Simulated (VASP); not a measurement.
Data:

```xyz
6
Lattice="4.5057 0.0000 0.0000 0.0000 5.4942 0.0000 0.0000 0.0000 3.4388" Properties=species:S:1:pos:R:3 pbc="T T T"
Fe     2.2529     2.7471     1.7194
Fe     0.0000     0.0000     0.0000
S      1.3499     4.8249     1.7194
S      3.1559     0.6693     1.7194
S      3.6027     3.4164     0.0000
S      0.9030     2.0778     0.0000
```

Computed with PBE GGA, VASP's PBE PAW potentials (set 64) (plane waves; VASP 6.6.1). Settings: 300 eV cut-off, 4×3×5 Γ-centred mesh, Gaussian smearing of 0.010 eV, potentials Fe S.

At this cut-off the stress carries a Pulay error, which pulls relaxed volumes low.

Q: Give the stress tensor in GPa (positive for a compressed cell).

A: 
```
-6.17   0.00   0.00
 0.00  -6.58   0.00
 0.00   0.00  -6.86
```
The pressure is its mean diagonal, -6.54 GPa.

The structure comes from a computed database's FeS2 entry; how it stands against other phases isn't given here. The cell was not relaxed at this level. The run is not spin-polarised, so no magnetic state was tried.
